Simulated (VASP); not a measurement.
The cell holds one C (graphite) bilayer, with vacuum along c.

```yaml
crystal:
  lattice:
    - [2.46031, 0.00000, 0.00000]
    - [-1.23015, 2.13069, 0.00000]
    - [0.00000, 0.00000, 20.65100]
  atoms:
    - { symbol: C, position: [0.00000, 0.00000, 0.41333] }
    - { symbol: C, position: [0.66667, 0.33333, 0.41333] }
    - { symbol: C, position: [0.00000, 0.00000, 0.58667] }
    - { symbol: C, position: [0.33333, 0.66667, 0.58667] }
```

Computed with PBEsol GGA, VASP's PBE PAW potentials (set 64) (plane waves; VASP). Settings: 500 eV cut-off, 24×24×1 Γ-centred mesh, first-order Methfessel-Paxton smearing of 0.10 eV, potentials C.

```
Property                                                                    Result
----------------------------------------  ----------------------------------------
energy to cut it from the bulk, per area                                1.3 meV/Å²
work function                                                              4.32 eV
band gap (on the k-mesh)                  none (metal, semimetal or under 0.01 eV)
```

The cell is a sheet with vacuum, built from C (graphite). PBEsol lacks long-range dispersion, which holds graphite's layers together, so the energy to cut the sheet from the bulk comes out far too low. As a small difference of total energies, it is also rough.
